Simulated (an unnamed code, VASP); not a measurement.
**CsNb2: VASP beside the unnamed code**

Contents of INCAR:

```
SYSTEM = CsNb2
PREC = Accurate
ENCUT = 600
EDIFF = 1E-7
ISMEAR = 0
SIGMA = 0.1
LREAL = .FALSE.
LASPH = .TRUE.
NELM = 100
ALGO = Normal
ISIF = 3
LWAVE = .FALSE.
LCHARG = .FALSE.
GGA = PE
IBRION = 2
NSW = 90
EDIFFG = -0.04
```

File KPOINTS:

```
regular mesh
0
G
  4 4 4
  0 0 0
```

The input POSCAR:

```
CsNb2
1.0
    0.0000000000      3.6118820700      3.6118820700
    3.6118820700      0.0000000000      3.6118820700
    3.6118820700      3.6118820700      0.0000000000
Cs Nb
1 2
Direct
    0.0000000000      0.0000000000      0.0000000000
    0.2500000000      0.2500000000      0.2500000000
    0.7500000000      0.7500000000      0.7500000000
```

Input for the unnamed code:

```yaml
crystal:
  lattice:
    - [0.0, 3.61188207, 3.61188207]
    - [3.61188207, 0.0, 3.61188207]
    - [3.61188207, 3.61188207, 0.0]
  atoms:
    - { symbol: Cs, position: [0.0, 0.0, 0.0] }
    - { symbol: Nb, position: [0.25, 0.25, 0.25] }
    - { symbol: Nb, position: [0.75, 0.75, 0.75] }
basis:
  ecutwfc: 420
kpoints:
  mp_grid: { grid: [4, 4, 4] }
hamiltonian:
  xc: pbe
scf:
  occupations: { method: gaussian, width: 0.1 }
  lower_state_search: "off"
output:
  forces: true
  stress: true
  eigenvalues: true
relax:
  adjacent_minimum: "off"
  f_tol: 0.04
  max_steps: 70
  cell: { stress_tol: 0.4 }
```

Change from the starting cell: species swapped into the Al2Pd type (Fm-3m, No. 225).

Alike in both runs: task relaxation of cell and atoms; functional PBE; k mesh 4 × 4 × 4; occupations gaussian, width 0.1 eV; no spin polarisation.

```csv
,VASP,unnamed code
version,VASP 6.6.1,unnamed code
potentials or method,"VASP PAW PBE potentials, release 64 (Cs_sv, Nb_sv)","scalar-relativistic, plane waves, PAW"
plane-wave cutoff (eV),600,420
valence electrons in the cell,35,35
```

The unnamed code gave:

- gap on the k mesh at the Fermi level, each at its own relaxed structure (eV): none
- relaxed volume (Å³/atom): 23.09
- relaxed cell length with the largest relative difference (Å): 4.610
- energy change over the relaxation (meV/atom): -349

Question: Estimate VASP's values.

Answer: gap on the k mesh at the Fermi level, each at its own relaxed structure (eV): none; relaxed volume (Å³/atom): 23.53; relaxed cell length with the largest relative difference (Å): 4.639; energy change over the relaxation (meV/atom): -308.

A gap of «none» marks a metal or a gap that the smearing closes.

Caveats: the k mesh is coarse (spacing up to 0.38 Å⁻¹), so the values aren't converged; the volume moved by over 15 % (VASP). Spin-orbit coupling is left out, which matters for the levels of Cs.

How long it took:

- unnamed code: 6.4 s of wall time on 1 thread of an Arm Neoverse V1, started by `dft run input.yaml --threads 1 --pin off --max-ram 2048MiB --backend cpu --events-out ev --progress --plain --runs-dir out`.

Each time is that of a single run on a host shared with other jobs, which can slow it. The unnamed code's time covers its whole relaxation, of 4 steps. The unnamed code was a development build. These times show the scale of the cost.
